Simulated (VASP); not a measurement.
## Li2Mg under changes of volume

One of the cells (20.784 Å³/atom); the others are scaled copies at fixed shape and fractional positions:

```xyz
12
Lattice="6.1377 0.0000 0.0000 0.0000 4.4469 0.0000 -0.6714 0.0000 9.1379" Properties=species:S:1:pos:R:3 pbc="T T T"
Li    1.8662    3.3352    6.8790
Li    3.6001    1.1117    2.2590
Li    4.9372    3.3352    6.8393
Li    0.5290    1.1117    2.2987
Li    5.0414    3.3352    3.8144
Li    3.2378    1.1117    8.3854
Li    0.4249    1.1117    5.3236
Li    2.2285    3.3352    0.7525
Mg    1.9590    3.3352    3.7815
Mg    0.1810    1.1117    8.3650
Mg    3.5073    1.1117    5.3565
Mg    5.2852    3.3352    0.7730
```

The cell was built by a generator and needn't be a form met in nature.

- Program: VASP 6.6.1
- Functional: PBE
- Potentials or basis: VASP PAW PBE potentials, release 64 (Li_sv, Mg)
- Cutoff: 520 eV
- k mesh: 5 × 6 × 3
- Occupations: fermi-dirac, width 0.05 eV
- Spin: no spin polarisation

| volume (Å³/atom) | energy over the lowest point (meV/atom) | largest force (eV/Å) |
| --- | --- | --- |
| 19.154 | 4.79 | 0.090 |
| 19.561 | 1.77 | 0.076 |
| 19.969 | ? | ? |
| 20.784 | 0.00 | 0.040 |
| 21.192 | 1.49 | 0.031 |
| 21.599 | 3.87 | 0.022 |

What does the run at 19.969 Å³/atom give?

Energy over the lowest point 0.05 meV/atom; largest force 0.063 eV/Å.

Worked out: A Birch-Murnaghan fit of order 3 (a polynomial in V^(-2/3)) to the other rows has its minimum at 20.38 Å³/atom with B0 = V·E''(V) = 21 GPa and B' = 3.7 at fixed shape and positions, which overstates the stiffness. It gives 0.04 meV/atom at 19.969 Å³/atom, against the run's 0.05.

Energies are extrapolated to zero smearing.

Caveats: the cutoff is under 1.25 times the usual one of these potentials, so pressure, stress and relaxed cells hold a basis-set (Pulay) error.

Cost: 6 timed runs behind this (PBE equation of state; inputs of 12 atoms) took 2 to 2.6 min of wall time each (median 2.4 min), on one MPI rank of Intel Xeon Platinum 8559C (Emerald Rapids). Launch command: `mpirun -np 1 vasp_std > vasp.out`. The hosts were shared with other jobs, which can slow a run.
